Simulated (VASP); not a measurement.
These are PBE GGA, VASP's PBE PAW potentials (set 64) (plane waves; VASP 6.6.1) values and carry that method's errors.

A VASP calculation is set up with these files.

INCAR:
```
SYSTEM=Sr
PREC=Accurate; ENCUT=400; LREAL=F
LASPH=T
EDIFF=1E-6; NELM=100; ALGO=Normal
LMAXMIX=4
ISMEAR=1; SIGMA=0.1
GGA=PE
ISIF=2
LWAVE=F; LCHARG=F
```

KPOINTS:
```
Automatic mesh
0
Monkhorst
4 4 4
```

POSCAR:
```
Sr
1
    0.0000000000     3.0730830000     3.1201100000
    3.0870310000     0.0000000000     3.1201100000
    3.0870310000     3.0730830000     0.0000000000
Sr
1
Direct
  0.0000000000   0.0000000000   0.0000000000
```

POTCAR, in this order: Sr_sv (PBE.64 set). Program: vasp_std.

Task: Predict the energy per atom (σ→0).

Result: 
```yaml
energy per atom (σ→0): -1.625 eV/atom
```

OSZICAR:
```
...
DAV:   5    -0.162108096112E+01   -0.74738E-03   -0.74702E-03   852   0.359E-01    0.103E+01
DAV:   6    -0.162303187172E+01   -0.19509E-02   -0.67039E-03   742   0.109E+00    0.577E+00
DAV:   7    -0.162415582283E+01   -0.11240E-02   -0.11376E-02   682   0.140E+00    0.292E-01
DAV:   8    -0.162413919697E+01    0.16626E-04   -0.18503E-03   908   0.261E-01    0.129E-01
DAV:   9    -0.162416057515E+01   -0.21378E-04   -0.28127E-05   785   0.625E-02    0.354E-02
DAV:  10    -0.162417555110E+01   -0.14976E-04   -0.95509E-06   683   0.300E-02    0.379E-02
DAV:  11    -0.162417501540E+01    0.53570E-06   -0.55401E-07   431   0.792E-03
   1 F= -.16241750E+01 E0= -.16250819E+01  d E =0.272072E-02
```

The compound is Sr in the fcc structure. The cell was not relaxed at this level, and its lattice is slightly strained from cubic to face-centred orthorhombic (Fmmm). The k-mesh is coarse (spacing up to 0.44 per Å, 2π included), so the numbers may not be converged in it. The run is one of a series of settings (KPOINTS 4×4×4 Monkhorst-Pack mesh against the base run), some of them coarse on purpose.
